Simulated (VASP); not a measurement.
OSZICAR of a VASP run on Fe2O3 (corundum):

OSZICAR:
```
       N       E                     dE             d eps       ncg     rms          rms(c)
DAV:   1     0.854947088004E+03    0.85495E+03   -0.32361E+04 13608   0.217E+03
DAV:   2     0.799126551184E+02   -0.77503E+03   -0.74919E+03 13808   0.533E+02
DAV:   3    -0.849837755011E+02   -0.16490E+03   -0.15937E+03 17680   0.251E+02
DAV:   4    -0.101540717887E+03   -0.16557E+02   -0.16038E+02 22360   0.763E+01
DAV:   5    -0.102518630721E+03   -0.97791E+00   -0.95868E+00 20608   0.201E+01    0.501E+01
DAV:   6    -0.965345320641E+02    0.59841E+01   -0.24092E+02 18928   0.156E+02    0.449E+01
DAV:   7    -0.856671085132E+02    0.10867E+02   -0.13930E+02 21648   0.172E+02    0.204E+01
DAV:   8    -0.850696300116E+02    0.59748E+00   -0.14855E+01 20704   0.348E+01    0.892E+00
DAV:   9    -0.847863246464E+02    0.28331E+00   -0.21038E+00 22656   0.144E+01    0.183E+00
DAV:  10    -0.847780515434E+02    0.82731E-02   -0.20432E-01 17432   0.490E+00    0.110E+00
DAV:  11    -0.847753383259E+02    0.27132E-02   -0.25446E-02 21760   0.140E+00    0.304E-01
DAV:  12    -0.847751826462E+02    0.15568E-03   -0.20813E-03 16704   0.585E-01    0.156E-01
DAV:  13    -0.847751863285E+02   -0.36823E-05   -0.18358E-04 22736   0.101E-01    0.581E-02
DAV:  14    -0.847751665690E+02    0.19759E-04   -0.47272E-05 22928   0.891E-02    0.248E-02
DAV:  15    -0.847751393398E+02    0.27229E-04   -0.26251E-05 21808   0.372E-02    0.162E-02
DAV:  16    -0.847751373117E+02    0.20280E-05   -0.20916E-06 19600   0.167E-02    0.124E-02
DAV:  17    -0.847751400093E+02   -0.26976E-05   -0.12905E-06 18928   0.104E-02    0.684E-03
DAV:  18    -0.847751402243E+02   -0.21497E-06   -0.20738E-06 23128   0.142E-02    0.237E-03
DAV:  19    -0.847751396263E+02    0.59799E-06   -0.11675E-07  8648   0.346E-03    0.153E-03
DAV:  20    -0.847751395086E+02    0.11770E-06   -0.28992E-08  7424   0.249E-03    0.918E-04
DAV:  21    -0.847751394916E+02    0.16978E-07   -0.41960E-08  7208   0.146E-03
   1 F= -.84775139E+02 E0= -.84775139E+02  d E =0.000000E+00  mag=    -0.0000
```

### Question
Which electronic solver shows in the log?

### Answer
It is blocked Davidson (ALGO = Normal, or the opening steps of other solvers). The INCAR had ALGO = Normal.

### Question
How was spin treated?

### Answer
Collinear spin (ISPIN = 2): the summary line carries one mag value, 0.00 μB in the cell.

### Question
Can the final energy be trusted as converged?

### Answer
The run converged. It stopped with EDIFF = 1E-7, NELM = 100 (LDA (Ceperley-Alder, Perdew-Zunger), plane waves, VASP's LDA PAW potentials (set 64)).

The compound is Fe2O3 in the corundum structure. It was relaxed first, which changed the volume by -18 %. The run converged on a low-spin antiferromagnetic state (±1.12 μB on Fe) without a gap, whereas real hematite is a high-spin antiferromagnetic insulator, so neither this energy nor this volume describes the real ground state.
